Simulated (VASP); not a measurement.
# A VASP study of LaCrSb3 (LDA + U): structure first, properties next, part 6 of 10

Aim: relax LaCrSb3 with LDA + U, compute its properties on that cell and hold them against experiment. The start is a computed cell from the Materials Project.

VASP 6.6.1; LDA, DFT+U (Cr d 4 eV), spin-polarised from a ferromagnetic start; plane waves and PAW (La, Cr_pv, Sb).

Still holding for the runs below: The magnetic state follows from one typed start and may not be the lowest. A U on the itinerant d states of such a compound is hard to justify; it moves the bands at the Fermi level and favours large moments.

So far, largest spin moment in the PAW sphere (μB): step 2 (relaxing cell and atoms (LDA + U)) 3.73.

### Step 6. Total and projected DOS (LDA + U)

Here the states are counted by energy and projected on the atoms. The mesh is finer than in the run before.

File INCAR:

```
SYSTEM = LaCrSb3
PREC = Accurate
ENCUT = 400
EDIFF = 1E-06
NELM = 150
ISMEAR = -5
SIGMA = 0.05
LREAL = .FALSE.
ALGO = Normal
GGA = CA
NBANDS = 139
ISPIN = 2
MAGMOM = 0.012 0.012 0.012 0.012 3.733 3.733 3.733 3.733 -0.131 -0.131 -0.131 -0.131 -0.056 -0.056 -0.056 -0.056 0.012 0.012 0.012 0.012
LDAU = .TRUE.
LDAUTYPE = 2
LDAUL = -1 2 -1
LDAUU = 0 4 0
LDAUJ = 0 0 0
LDAUPRINT = 1
LASPH = .TRUE.
LMAXMIX = 6
AMIX = 0.2
BMIX = 1E-04
AMIX_MAG = 0.8
BMIX_MAG = 1E-04
LORBIT = 11
LWAVE = .FALSE.
LCHARG = .FALSE.
KPAR = 8
NEDOS = 2001
```

File POSCAR:

```
LaCrSb3
1.0
   13.2134181237      0.0000000000      0.0000000000
    0.0000000000      6.0351469925      0.0000000000
    0.0000000000      0.0000000000      6.3023428545
La Cr Sb
4 4 12
Direct
    0.6918619891      0.5001707157      0.2500000000
    0.3081380109      0.4998292843      0.7500000000
    0.6918619891      0.9998292843      0.7500000000
    0.3081380109      0.0001707157      0.2500000000
    0.0932577550      0.7500000000      0.5000000000
    0.9067422450      0.2500000000      0.0000000000
    0.9067422450      0.2500000000      0.5000000000
    0.0932577550      0.7500000000      0.0000000000
    0.9331496222      0.6262861678      0.2500000000
    0.0668503778      0.3737138322      0.7500000000
    0.9331496222      0.8737138322      0.7500000000
    0.0668503778      0.1262861678      0.2500000000
    0.7718095287      0.9932486428      0.2500000000
    0.2281904713      0.0067513472      0.7500000000
    0.7718095287      0.5067513572      0.7500000000
    0.2281904713      0.4932486528      0.2500000000
    0.4990425953      0.7500000000      0.5000000000
    0.5009574047      0.2500000000      0.0000000000
    0.5009574047      0.2500000000      0.5000000000
    0.4990425953      0.7500000000      0.0000000000
```

File KPOINTS:

```
Automatic mesh
0
Gamma
3 5 5
0 0 0
```

PAW data sets: La, Cr_pv and Sb (LDA family, release 64).

The run is started by

```sh
> mpirun -np 8 vasp_std
```

Output:

```text
[banner, memory and clock lines left out]
running    8 mpi-ranks, on    1 nodes
 distrk:  each k-point on    1 cores,    8 groups
 distr:  one band on    1 cores,    1 groups

 POSCAR found type information on POSCAR LaCrSb
 POSCAR found :  3 types and      20 ions
|                                                                             |
|           W    W    AA    RRRRR   N    N  II  N    N   GGGG   !!!           |
|           W    W   A  A   R    R  NN   N  II  NN   N  G    G  !!!           |
|           W    W  A    A  R    R  N N  N  II  N N  N  G       !!!           |
|           W WW W  AAAAAA  RRRRR   N  N N  II  N  N N  G  GGG   !            |
|           WW  WW  A    A  R   R   N   NN  II  N   NN  G    G                |
|           W    W  A    A  R    R  N    N  II  N    N   GGGG   !!!           |
|                                                                             |
|     For optimal performance we recommend to set                             |
|       NCORE = 2 up to number-of-cores-per-socket                            |
|     NCORE specifies how many cores store one orbital (NPAR=cpu/NCORE).      |
|     This setting can greatly improve the performance of VASP for DFT.       |
|     The default, NCORE=1 might be grossly inefficient on modern             |
|     multi-core architectures or massively parallel machines. Do your        |
|     Unfortunately you need to use the default for GW and RPA                |
|     calculations (for HF NCORE is supported but not extensively tested      |
|     yet).                                                                   |
|                                                                             |

 [... a notice as in an earlier step ...]

 LDA part: xc-table for (Slater(with rela. corr.)+CA(PZ))
 , standard interpolation
 POSCAR, INCAR and KPOINTS ok, starting setup
 FFT: planning ... GRIDC
 FFT: planning ... GRID_SOFT
 FFT: planning ... GRID
 WAVECAR not read
 entering main loop
       N       E                     dE             d eps       ncg     rms          rms(c)
DAV:   1     0.150587811432E+04    0.15059E+04   -0.45115E+04 11129   0.103E+03
DAV:   2     0.185331660829E+03   -0.13205E+04   -0.11862E+04 10544   0.297E+02
DAV:   3    -0.843720090910E+02   -0.26970E+03   -0.23621E+03 10670   0.133E+02
DAV:   4    -0.120267554136E+03   -0.35896E+02   -0.31635E+02 13592   0.458E+01
DAV:   5    -0.124429614448E+03   -0.41621E+01   -0.40738E+01 17912   0.163E+01    0.366E+01
DAV:   6    -0.210865994176E+03   -0.86436E+02   -0.93064E+01 16576   0.568E+01    0.762E+01
DAV:   7    -0.115612908515E+03    0.95253E+02   -0.21056E+02 15944   0.445E+01    0.235E+01
DAV:   8    -0.117626162924E+03   -0.20133E+01   -0.44276E+01 16232   0.144E+01    0.144E+01
DAV:   9    -0.119401828358E+03   -0.17757E+01   -0.43247E+00 17048   0.505E+00    0.110E+01
DAV:  10    -0.120232856512E+03   -0.83103E+00   -0.13060E+00 16264   0.329E+00    0.733E+00
DAV:  11    -0.119811200219E+03    0.42166E+00   -0.26235E+00 15048   0.455E+00    0.782E+00
DAV:  12    -0.120162525684E+03   -0.35133E+00   -0.58798E-01 15144   0.255E+00    0.527E+00
DAV:  13    -0.120173900819E+03   -0.11375E-01   -0.86319E-02 18112   0.638E-01    0.475E+00
DAV:  14    -0.120341235915E+03   -0.16734E+00   -0.84088E-02 15496   0.102E+00    0.214E+00
DAV:  15    -0.120366494522E+03   -0.25259E-01   -0.69005E-02 15976   0.600E-01    0.104E+00
DAV:  16    -0.120371563858E+03   -0.50693E-02   -0.20895E-02 15232   0.337E-01    0.423E-01
DAV:  17    -0.120372140536E+03   -0.57668E-03   -0.30226E-03 17840   0.154E-01    0.354E-01
DAV:  18    -0.120372264479E+03   -0.12394E-03   -0.32808E-04 16712   0.471E-02    0.267E-01
DAV:  19    -0.120372444907E+03   -0.18043E-03   -0.40376E-04 15376   0.757E-02    0.939E-02
DAV:  20    -0.120372477716E+03   -0.32808E-04   -0.14566E-04 14746   0.405E-02    0.529E-02
DAV:  21    -0.120372495003E+03   -0.17288E-04   -0.29385E-05 17056   0.159E-02    0.293E-02
DAV:  22    -0.120372496187E+03   -0.11836E-05   -0.10725E-05 13844   0.119E-02    0.170E-02
DAV:  23    -0.120372499002E+03   -0.28146E-05   -0.81321E-06 12248   0.913E-03    0.723E-03
DAV:  24    -0.120372499569E+03   -0.56781E-06   -0.29396E-06  9072   0.465E-03
   1 F= -.12037250E+03 E0= -.12037250E+03  d E =0.000000E+00  mag=    14.7175
|                                                                             |
|           W    W    AA    RRRRR   N    N  II  N    N   GGGG   !!!           |
|           W    W   A  A   R    R  NN   N  II  NN   N  G    G  !!!           |
|           W    W  A    A  R    R  N N  N  II  N N  N  G       !!!           |
|           W WW W  AAAAAA  RRRRR   N  N N  II  N  N N  G  GGG   !            |
|           WW  WW  A    A  R   R   N   NN  II  N   NN  G    G                |
|           W    W  A    A  R    R  N    N  II  N    N   GGGG   !!!           |
|                                                                             |
|     Tetrahedron method does not include variations of the Fermi             |
|     occupations, so forces and stress will be inaccurate. We suggest        |
|     using a different smearing scheme ISMEAR = 1 or 2 for metals in         |
|     relaxations.                                                            |
|                                                                             |
```

It took 6.9 min on 8 MPI ranks of Intel Xeon 6975P-C (Granite Rapids), shared host; peak memory 9.2 GiB.

From OUTCAR (step 6):

```text
   k-points           NKPTS =     18   k-points in BZ     NKDIM =     18   number of bands    NBANDS=    139

   NELECT =     152.0000    total number of electrons

atom =   5  type =  2  l = 2

 onsite density matrix

spin component  1

  0.8087  0.0000 -0.0000 -0.0613  0.0000
  0.0000  0.7504 -0.0033 -0.0000 -0.0659
 -0.0000 -0.0033  0.8683  0.0000  0.0104
 -0.0613 -0.0000  0.0000  0.7452 -0.0000
  0.0000 -0.0659  0.0104 -0.0000  0.8039

spin component  2

  0.0570 -0.0000 -0.0000  0.0318 -0.0000
 -0.0000  0.0666  0.0039 -0.0000  0.0339
 -0.0000  0.0039  0.0317 -0.0000  0.0003
  0.0318 -0.0000 -0.0000  0.0776  0.0000
 -0.0000  0.0339  0.0003  0.0000  0.0490

 occupancies and eigenvectors

  o =  0.0223  v =  0.0000  0.0000  0.0000  0.0000  0.0000  0.0000  0.6043 -0.2237 -0.0000 -0.7647      0.0000  0.0000  0.0000  0.0000  0.0000  0.0000  0.0000  0.0000  0.0000  0.0000
  o =  0.0320  v =  0.0000  0.0000  0.0000  0.0000  0.0000  0.0000  0.0960  0.9732  0.0000 -0.2088      0.0000  0.0000  0.0000  0.0000  0.0000  0.0000  0.0000  0.0000  0.0000  0.0000
  o =  0.0339  v =  0.0000  0.0000  0.0000  0.0000  0.0000 -0.8086  0.0000 -0.0000  0.5884 -0.0000      0.0000  0.0000  0.0000  0.0000  0.0000  0.0000  0.0000  0.0000  0.0000  0.0000
  o =  0.0930  v =  0.0000  0.0000  0.0000  0.0000  0.0000  0.0000  0.7909  0.0527  0.0000  0.6096      0.0000  0.0000  0.0000  0.0000  0.0000  0.0000  0.0000  0.0000  0.0000  0.0000
  o =  0.1007  v =  0.0000  0.0000  0.0000  0.0000  0.0000  0.5884  0.0000 -0.0000  0.8086 -0.0000      0.0000  0.0000  0.0000  0.0000  0.0000  0.0000  0.0000  0.0000  0.0000  0.0000
  o =  0.7059  v = -0.0000 -0.8286  0.0189 -0.0000 -0.5595  0.0000  0.0000  0.0000  0.0000  0.0000      0.0000  0.0000  0.0000  0.0000  0.0000  0.0000  0.0000  0.0000  0.0000  0.0000
  o =  0.7079  v =  0.5198 -0.0000  0.0000  0.8543 -0.0000  0.0000  0.0000  0.0000  0.0000  0.0000      0.0000  0.0000  0.0000  0.0000  0.0000  0.0000  0.0000  0.0000  0.0000  0.0000
  o =  0.8438  v = -0.0000  0.5209  0.3920  0.0000 -0.7583  0.0000  0.0000  0.0000  0.0000  0.0000      0.0000  0.0000  0.0000  0.0000  0.0000  0.0000  0.0000  0.0000  0.0000  0.0000
  o =  0.8460  v =  0.8543  0.0000  0.0000 -0.5198 -0.0000  0.0000  0.0000  0.0000  0.0000  0.0000      0.0000  0.0000  0.0000  0.0000  0.0000  0.0000  0.0000  0.0000  0.0000  0.0000
  o =  0.8729  v =  0.0000  0.2050 -0.9198 -0.0000 -0.3347  0.0000  0.0000  0.0000  0.0000  0.0000      0.0000  0.0000  0.0000  0.0000  0.0000  0.0000  0.0000  0.0000  0.0000  0.0000

atom =   6  type =  2  l = 2

 onsite density matrix

spin component  1

  0.8087 -0.0000 -0.0000  0.0613  0.0000
 -0.0000  0.7504  0.0033  0.0000  0.0659
 -0.0000  0.0033  0.8683 -0.0000  0.0104
  0.0613  0.0000 -0.0000  0.7452 -0.0000
  0.0000  0.0659  0.0104 -0.0000  0.8039

spin component  2

  0.0570  0.0000 -0.0000 -0.0318 -0.0000
  0.0000  0.0666 -0.0039 -0.0000 -0.0339
 -0.0000 -0.0039  0.0317  0.0000  0.0003
 -0.0318 -0.0000  0.0000  0.0776 -0.0000
 -0.0000 -0.0339  0.0003 -0.0000  0.0490

 occupancies and eigenvectors

  o =  0.0223  v =  0.0000  0.0000  0.0000  0.0000  0.0000  0.0000  0.6043  0.2237 -0.0000  0.7647      0.0000  0.0000  0.0000  0.0000  0.0000  0.0000  0.0000  0.0000  0.0000  0.0000
  o =  0.0320  v =  0.0000  0.0000  0.0000  0.0000  0.0000  0.0000 -0.0960  0.9732 -0.0000 -0.2088      0.0000  0.0000  0.0000  0.0000  0.0000  0.0000  0.0000  0.0000  0.0000  0.0000
  o =  0.0339  v =  0.0000  0.0000  0.0000  0.0000  0.0000 -0.8086  0.0000 -0.0000 -0.5884 -0.0000      0.0000  0.0000  0.0000  0.0000  0.0000  0.0000  0.0000  0.0000  0.0000  0.0000
  o =  0.0930  v =  0.0000  0.0000  0.0000  0.0000  0.0000  0.0000 -0.7909  0.0527 -0.0000  0.6096      0.0000  0.0000  0.0000  0.0000  0.0000  0.0000  0.0000  0.0000  0.0000  0.0000
  o =  0.1007  v =  0.0000  0.0000  0.0000  0.0000  0.0000 -0.5884  0.0000  0.0000  0.8086  0.0000      0.0000  0.0000  0.0000  0.0000  0.0000  0.0000  0.0000  0.0000  0.0000  0.0000
[...]
E-fermi :   8.5308

 spin component 1
 k-point     1 :       0.0000    0.0000    0.0000
  band No.  band energies     occupation
    ...
     77       7.0944      1.00000
     78       7.1252      1.00000
     79       7.2215      1.00000
     80       7.5215      1.00000
     81       8.3458      1.00000
     82       8.7609      0.00279
     83       8.9561      0.00000
     84       8.9583      0.00000
     85       9.1876      0.00000
     86       9.2374      0.00000
    ...

 k-point     2 :       0.3333    0.0000    0.0000
  band No.  band energies     occupation
    ...
     77       7.1261      1.00000
     78       7.1521      1.00000
     79       7.2810      1.00000
     80       7.4353      1.00000
     81       8.3864      1.00000
     82       8.7541      0.00889
     83       8.7775      0.00000
     84       9.1070      0.00000
     85       9.2058      0.00000
     86       9.2502      0.00000
    ...

  Total       -2.0281255      2.1146053     -0.2979921      0.0000000     -0.0000000      0.0000000
  in kB       -6.4654739      6.7411632     -0.9499709      0.0000000     -0.0000000      0.0000000
  external PRESSURE =      -0.2247605 kB  Pullay stress =       0.0000000 kB

 POSITION                                       TOTAL-FORCE (eV/Angst)
 -----------------------------------------------------------------------------------
      9.14186      3.01860      1.57559        -0.357702     -0.004921      0.000000
      4.07156      3.01654      4.72676         0.357702      0.004921      0.000000
      9.14186      6.03412      4.72676        -0.357702      0.004921      0.000000
      4.07156      0.00103      1.57559         0.357702     -0.004921     -0.000000
      1.23225      4.52636      3.15117         0.041361     -0.000000      0.000000
     11.98116      1.50879      0.00000        -0.041361     -0.000000     -0.000000
     11.98116      1.50879      3.15117        -0.041361     -0.000000     -0.000000
      1.23225      4.52636      0.00000         0.041361     -0.000000     -0.000000
     12.33010      3.77973      1.57559        -0.020645      0.059702      0.000000
      0.88332      2.25542      4.72676         0.020645     -0.059702     -0.000000
     12.33010      5.27299      4.72676        -0.020645     -0.059702      0.000000
      0.88332      0.76216      1.57559         0.020645      0.059702     -0.000000
     10.19824      5.99440      1.57559         0.086082     -0.019873     -0.000000
      3.01518      0.04075      4.72676        -0.086082      0.019873      0.000000
     10.19824      3.05832      4.72676         0.086082      0.019873      0.000000
      3.01518      2.97683      1.57559        -0.086082     -0.019873      0.000000
      6.59406      4.52636      3.15117         0.003569     -0.000000     -0.000000
      6.61936      1.50879      0.00000        -0.003569     -0.000000     -0.000000
      6.61936      1.50879      3.15117        -0.003569     -0.000000      0.000000
      6.59406      4.52636      0.00000         0.003569     -0.000000     -0.000000
 -----------------------------------------------------------------------------------
    total drift:                               -0.000008      0.000000      0.000000

  FREE ENERGIE OF THE ION-ELECTRON SYSTEM (eV)
  ---------------------------------------------------
  free  energy   TOTEN  =      -120.3724995694 eV

  energy  without entropy=     -120.3724995694  energy(sigma->0) =     -120.37249957

 magnetization (x)
# of ion       s       p       d       f       tot
--------------------------------------------------
    1       -0.002  -0.002   0.003   0.002   0.001
    2       -0.002  -0.002   0.003   0.002   0.001
    3       -0.002  -0.002   0.003   0.002   0.001
    4       -0.002  -0.002   0.003   0.002   0.001
    5        0.030   0.024   3.680   0.000   3.734
    6        0.030   0.024   3.680   0.000   3.734
    7        0.030   0.024   3.680   0.000   3.734
    8        0.030   0.024   3.680   0.000   3.734
    9       -0.008  -0.128   0.008   0.000  -0.127
   10       -0.008  -0.128   0.008   0.000  -0.127
   11       -0.008  -0.128   0.008   0.000  -0.127
   12       -0.008  -0.128   0.008   0.000  -0.127
   13       -0.005  -0.061   0.005   0.000  -0.060
   14       -0.005  -0.061   0.005   0.000  -0.060
   15       -0.005  -0.061   0.005   0.000  -0.060
   16       -0.005  -0.061   0.005   0.000  -0.060
   17       -0.001  -0.008  -0.001   0.000  -0.009
   18       -0.001  -0.008  -0.001   0.000  -0.009
   19       -0.001  -0.008  -0.001   0.000  -0.009
   20       -0.001  -0.008  -0.001   0.000  -0.009
--------------------------------------------------
tot          0.061  -0.698  14.782   0.008  14.152

[... 7 parts as in an earlier step ...]

[... 14 further parts left out ...]
```

On this mesh force components of up to 0.36 eV/Å appear, so the relaxed positions are not converged with the sampling. With tetrahedra the forces and stress of a metal are not exact derivatives of the energy.

This step gave:

```
SCF cycles                                        : 24
irreducible k-points                              : 18
free energy (TOTEN)                               : -120.3725 eV
Fermi energy                                      : 8.531 eV
pressure                                          : -0.02248 GPa
moment of the cell, from the last line of the log : 14.72 μB
DOS at the Fermi level                            : 5.010 states/eV/cell
```

The density of states has structure finer than the step of the table below, so its rows give means over 0.5 eV, whole bins alone (the curve runs from -12.0 to 0.659 eV). Peaks (eV: height): total up -2.64: 16.6, -2.32: 19.0, -2.00: 14.8, -1.75: 13.4; total down -8.68: 13.2, -2.08: 12.7, -1.68: 10.4, -1.11: 9.91; Cr d up -3.12: 5.27, -2.64: 8.15, -2.32: 8.72, -2.00: 8.24; Cr d down -1.11: 0.632, -0.95: 0.599, -0.55: 0.554, 0.50: 0.694; Sb p up -2.88: 2.38, -2.32: 2.67, -2.08: 2.06, -1.75: 2.25.

States under -12.0 eV and over 0.7 eV are left out. The density of states by energy, zero at the Fermi level; means over each step; 7 of 13 lines; values in states/eV/cell:

```tsv
energy (eV)	total up	total down	Cr d up	Cr d down	Sb p up	Sb p down	La d up
-11.5	0.739	0.628	6.2e-4	1.1e-4	0.00566	0.00437	4.4e-4
-11.0	1.65	1.70	0.00300	0.00146	0.0168	0.0169	0.00183
-10.5	2.40	2.33	0.0114	0.00472	0.0333	0.0322	0.00525
-10.0	3.02	2.98	0.0258	0.0101	0.0465	0.0473	0.0112
-9.5	3.52	3.35	0.0550	0.0209	0.0493	0.0483	0.0238
-9.0	5.17	4.30	0.100	0.0294	0.0727	0.0644	0.0388
-8.5	5.56	6.74	0.0980	0.0560	0.0724	0.0789	0.0460
-8.0	0.709	0.748	0.00164	0.00110	0.0225	0.0220	0.00717
-7.5	0.580	0.579	0	0	0.0219	0.0215	0.00673
-7.0	0.386	0.382	0	0	0.0134	0.0131	0.00477
-6.5	0.256	0.252	0	0	0.00636	0.00621	0.00356
-6.0	0.0315	0.0291	0	0	5.5e-4	5.2e-4	3.7e-4
-5.5	0.498	0.00178	0.0625	2.3e-5	0.101	4.6e-4	0.00517
-5.0	4.36	0.697	0.555	0.00832	0.940	0.190	0.0548
-4.5	3.99	5.01	0.494	0.0832	0.886	1.31	0.0619
-4.0	6.21	4.68	1.19	0.0625	1.32	1.27	0.108
-3.5	7.08	5.14	2.56	0.0929	1.17	1.38	0.127
-3.0	12.4	4.15	5.37	0.0814	1.82	1.16	0.295
-2.5	15.0	6.58	7.12	0.130	2.04	1.83	0.412
-2.0	13.0	9.88	6.21	0.290	1.83	2.79	0.387
-1.5	9.55	8.63	3.35	0.372	1.64	2.44	0.511
-1.0	7.01	6.48	2.37	0.440	1.18	1.86	0.525
-0.5	5.12	4.01	1.46	0.365	0.945	1.17	0.358
0.0	4.38	4.17	0.988	0.413	0.867	1.04	0.302
```

Force by atom:

```tsv
atom	x (eV/Å)	y (eV/Å)	z (eV/Å)	size
La1	-0.358	-0.005	0.000	0.358
La2	0.358	0.005	0.000	0.358
La3	-0.358	0.005	0.000	0.358
La4	0.358	-0.005	0.000	0.358
Cr5	0.041	0.000	0.000	0.041
Cr6	-0.041	0.000	0.000	0.041
Cr7	-0.041	0.000	0.000	0.041
Cr8	0.041	0.000	0.000	0.041
Sb9	-0.021	0.060	0.000	0.063
Sb10	0.021	-0.060	0.000	0.063
Sb11	-0.021	-0.060	0.000	0.063
Sb12	0.021	0.060	0.000	0.063
Sb13	0.086	-0.020	0.000	0.088
Sb14	-0.086	0.020	0.000	0.088
Sb15	0.086	0.020	0.000	0.088
Sb16	-0.086	-0.020	0.000	0.088
Sb17	0.004	0.000	0.000	0.004
Sb18	-0.004	0.000	0.000	0.004
Sb19	-0.004	0.000	0.000	0.004
Sb20	0.004	0.000	0.000	0.004
```

The finer mesh and the other smearing move the Fermi level by -0.07 eV from the 2×3×3 run, one measure of the sampling error in the zero of the bands above. Of the states within 0.3 eV of the Fermi level, the largest shares in the PAW spheres are Sb p 22 %, Cr d 16 % and La d 7 %. The rest lies in smaller channels or between the spheres.

(Continued in part 7 of 10.)

[Lines on the potential files, build, host, timing and source positions are cut from VASP's logs without a mark.]

[Logs are printed without paths, hosts, clocks, repeated set-up lines and the standing remarks that a program may print on its own settings, such as how far it seeks lower states.]

[Hosts, paths, dates, database ids (printed as entryN), source tags and the programs' standing remarks are cut or masked in the printed files.]

[A measured line is paired with the nearest computed mode of its activity, which favours agreement.]

[In band tables of VASP the shares of atoms and orbitals are scaled to a sum of 1 inside the atoms' spheres.]
